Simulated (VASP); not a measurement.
Level of theory: PBEsol GGA, VASP's PBE PAW potentials (set 64) (plane waves; VASP).

VASP ran on this input.

### INCAR
```
SYSTEM  =  ZrH
PREC  =  Accurate; ENCUT  =  300; LREAL  =  F
LASPH  =  T
EDIFF  =  1E-6; NELM  =  100; ALGO  =  Normal
LMAXMIX  =  4
ISMEAR  =  -1; SIGMA  =  0.05
GGA  =  PS
ISIF  =  2
LWAVE  =  F; LCHARG  =  F
```

### KPOINTS
```
Automatic
0
gamma
  7 7 5
```

**POSCAR**
```
ZrH
1.0
  3.2669650000   0.0000000000   0.0000000000
  0.0000000000   3.2669650000   0.0000000000
  0.0000000000   0.0000000000   5.0499840000
Zr H
2 2
Cartesian
  0.0000000000   1.6334825000   2.5249920000
  1.6334825000   0.0000000000   0.0000000000
  1.6334825000   1.6334825000   1.2624960000
  1.6334825000   1.6334825000   3.7874880000
```

POTCAR, in this order: Zr_sv H (PBE.64 set). Program: vasp_std.

At this cut-off the stress carries a Pulay error, which pulls relaxed volumes low.

Problem. What does the run give for the energy per atom (σ→0), pressure, band gap (on the k-mesh)?

Solution. 
```json
{
  "energy per atom (σ→0)": "-6641 meV/atom",
  "band gap (on the k-mesh)": "none (metal, semimetal or under 0.01 eV)",
  "pressure": "-7.49 GPa"
}
```

File OSZICAR:
```
...
DAV:   6    -0.268887152168E+02    0.17836E+01   -0.31560E+00  1089   0.125E+01    0.720E+00
DAV:   7    -0.265662559374E+02    0.32246E+00   -0.16672E+00  1341   0.772E+00    0.127E+00
DAV:   8    -0.265722004866E+02   -0.59445E-02   -0.13422E-01  1346   0.238E+00    0.616E-01
DAV:   9    -0.265720271427E+02    0.17334E-03   -0.10245E-02  1309   0.730E-01    0.146E-01
DAV:  10    -0.265717204295E+02    0.30671E-03   -0.75429E-04  1395   0.150E-01    0.412E-02
DAV:  11    -0.265717125395E+02    0.78900E-05   -0.44847E-05  1508   0.493E-02    0.604E-03
DAV:  12    -0.265717119678E+02    0.57171E-06   -0.22664E-06   980   0.787E-03
   1 F= -.26571712E+02 E0= -.26563714E+02  d E =-.159951E-01
```

The structure comes from a computed database's ZrH entry (P4_2/mmc); how it stands against other phases isn't given here. The cell was scaled from that entry's and not relaxed at this level, so the pressure partly reflects the chosen volume.
